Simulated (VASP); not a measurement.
OSZICAR of a VASP run on MoSe2 (space group P6_3/mmc):

**OSZICAR**
```
       N       E                     dE             d eps       ncg     rms          rms(c)
DAV:   1     0.291615983504E+03    0.29162E+03   -0.22671E+04   390   0.103E+03
DAV:   2    -0.316459515985E+02   -0.32326E+03   -0.31371E+03   413   0.302E+02
DAV:   3    -0.451470963046E+02   -0.13501E+02   -0.13408E+02   396   0.557E+01
DAV:   4    -0.453820273690E+02   -0.23493E+00   -0.23466E+00   375   0.712E+00
DAV:   5    -0.453895609474E+02   -0.75336E-02   -0.75309E-02   428   0.941E-01    0.260E+01
DAV:   6    -0.440027231732E+02    0.13868E+01   -0.17259E+01   362   0.209E+01    0.761E+00
DAV:   7    -0.436071849547E+02    0.39554E+00   -0.11246E+01   363   0.144E+01    0.681E+00
DAV:   8    -0.432197640544E+02    0.38742E+00   -0.17976E+00   408   0.638E+00    0.167E+00
DAV:   9    -0.432202310634E+02   -0.46701E-03   -0.12444E-01   397   0.168E+00    0.953E-01
DAV:  10    -0.432159388650E+02    0.42922E-02   -0.26743E-02   385   0.957E-01    0.140E-01
DAV:  11    -0.432160831388E+02   -0.14427E-03   -0.99124E-04   396   0.154E-01    0.604E-02
DAV:  12    -0.432160494494E+02    0.33689E-04   -0.30307E-04   393   0.995E-02    0.185E-02
DAV:  13    -0.432160562680E+02   -0.68187E-05   -0.25274E-05   340   0.245E-02    0.978E-03
DAV:  14    -0.432160570585E+02   -0.79045E-06   -0.71019E-06   374   0.121E-02
   1 F= -.43216057E+02 E0= -.43216057E+02  d E =-.176166E-14
       N       E                     dE             ncg
       N       E                     dE             ncg
       N       E                     dE             ncg
       N       E                     dE             ncg
       N       E                     dE             ncg
       N       E                     dE             ncg
       N       E                     dE             ncg
       N       E                     dE             ncg
       N       E                     dE             ncg
       N       E                     dE             ncg
       N       E                     dE             ncg
```

Question: Which electronic solver shows in the log?

Answer: It is blocked Davidson (ALGO = Normal, or the opening steps of other solvers). The INCAR had ALGO = Normal.

Question: Can the final energy be trusted as converged?

Answer: The run converged. It stopped with EDIFF = 1E-6, NELM = 100 (PBEsol GGA, plane waves, VASP's PBE PAW potentials (set 64)).

The structure is a typed MoSe2 crystal (P6_3/mmc). The cell was not relaxed at this level. The k-mesh is coarse (spacing up to 0.49 per Å, 2π included), so the numbers may not be converged in it.
